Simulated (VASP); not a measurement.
Runs of VASP 6.6.1 on CuF. It takes space group P4/mmm (No. 123, tetragonal). Conventional cell: a = 2.471 Å, b = 2.471 Å, c = 3.417 Å, α = 90.00°, β = 90.00°, γ = 90.00°. Around Cu (site symmetry 4/mmm) lie 8 F at 2.44 Å and 4 Cu at 2.47 Å. F (site symmetry 4/mmm) has 8 Cu at 2.44 Å and 4 F at 2.47 Å as nearest neighbours. The cell was built by a generator and needn't be a form met in nature.

| task | level | U | cell | cutoff (eV) | smearing | gap on the mesh (eV) | pressure (GPa) | relaxed volume (Å³/atom) |
| --- | --- | --- | --- | --- | --- | --- | --- | --- |
| single point | PBE | - | as given | 520 | fermi-dirac 0.05 eV | none | 4.3 | - |
| relaxation of cell and atoms | PBE | - | relaxed | 600 | gaussian 0.05 eV | none | -0.1 | 10.86 |
| density of states | r2SCAN+D3(BJ)+U | Cu d U = 3 eV | as given | 520 | tetrahedron | none | (a) | - |
| density of states | rSCAN | - | cell strained at random at fixed volume | 520 | tetrahedron | none | -2.6 | - |
| relaxation of cell and atoms | r2SCAN | - | relaxed | 600 | gaussian 0.05 eV | none | -0.1 | 10.27 |

Alike in all rows: potentials or basis VASP PAW PBE potentials, release 64 (Cu, F); no spin polarisation; k mesh 11 × 11 × 8.

Problem. Estimate the missing entries.

Solution. (a) -5.8.

Caveats: the run has no spin polarisation; semilocal functionals often make such compounds metallic where correlation or magnetic order opens a gap, which also shifts bond lengths (some runs); the PAW data sets were made with another functional, which shifts forces and pressure a little (some runs); tetrahedron occupations give inexact forces and stress in metals (some runs); U without spin polarisation on a metal has little footing (some runs); pairwise dispersion overbinds metals, which lowers pressure and volume (some runs).

A gap of «none» marks a metal or a gap under the smearing width.

Cost: 5 timed runs behind this (inputs of 2 atoms) took 36 s to 19 min of wall time each (median 5.6 min), on one MPI rank of Intel Xeon Platinum 8259CL (Skylake/Cascade Lake). Among them: PBE single point, 36 s; PBE cell relaxation, 5.6 min; r2SCAN cell relaxation, 19 min. Launch command of the longest: `mpirun -np 1 vasp_std > vasp.out`. The times give a sense of scale, and aren't a controlled comparison. The hosts were shared with other jobs.
